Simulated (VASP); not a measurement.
A run of VASP 6.6.1 is set up as follows.

Contents of INCAR:

```
  PREC = Normal
  ENCUT = 520
  EDIFF = 1E-4
  ISMEAR = 0
  SIGMA = 0.15
  LREAL = F
  LASPH = T
  NELM = 60
  ALGO = Fast
  ISIF = 3
  LWAVE = F
  LCHARG = F
  GGA = PE
  IBRION = 2
  NSW = 24
  EDIFFG = -0.08
```

The input KPOINTS:

```
regular mesh
0
Gamma
  4 4 4
```

Contents of POSCAR:

```
TiRuN2
1.0
    0.0000000000      3.3918672000      3.3918672000
    3.3918672000      0.0000000000      3.3918672000
    3.3918672000      3.3918672000      0.0000000000
Ti Ru N
2 2 4
Direct
    0.2500000000      0.2500000000      0.2500000000
    0.0000000000      0.0000000000      0.0000000000
    0.5000000000      0.5000000000      0.5000000000
    0.7500000000      0.7500000000      0.7500000000
    0.6250000000      0.6250000000      0.1250000000
    0.6250000000      0.1250000000      0.6250000000
    0.6250000000      0.6250000000      0.6250000000
    0.1250000000      0.6250000000      0.6250000000
```

Potentials or basis: VASP PAW PBE potentials, release 64 (Ti_sv, Ru_pv, N).

Run with:

```sh
$ cat potpaw_PBE.64/Ti_sv/POTCAR potpaw_PBE.64/Ru_pv/POTCAR potpaw_PBE.64/N/POTCAR > POTCAR
$ mpirun -np 1 vasp_std > vasp.out
```

Predict the space group after relaxing (to 0.05 Å).

Fd-3m (No. 227).

Predict the band gap on the k mesh.

none (metal or under the smearing width).

Predict the relaxed cell.

a = 5.810 Å, b = 5.810 Å, c = 5.810 Å, α = 60.00°, β = 60.00°, γ = 60.00°.

Final structure:
```
CELL_PARAMETERS angstrom
0.00000 4.10803 4.10803
4.10803 0.00000 4.10803
4.10803 4.10803 0.00000
ATOMIC_POSITIONS crystal
Ti 0.25000 0.25000 0.25000
Ti 0.00000 0.00000 0.00000
Ru 0.50000 0.50000 0.50000
Ru 0.75000 0.75000 0.75000
N 0.62500 0.62500 0.12500
N 0.62500 0.12500 0.62500
N 0.62500 0.62500 0.62500
N 0.12500 0.62500 0.62500
```

Caveat: the k mesh is coarse (spacing up to 0.40 Å⁻¹), so the values aren't converged.

Cost: the PBE cell relaxation behind this (8 atoms in its input) took 6 min of wall time on one MPI rank of Intel Xeon 6975P-C (Granite Rapids). The host was shared with other jobs, which can slow a run.
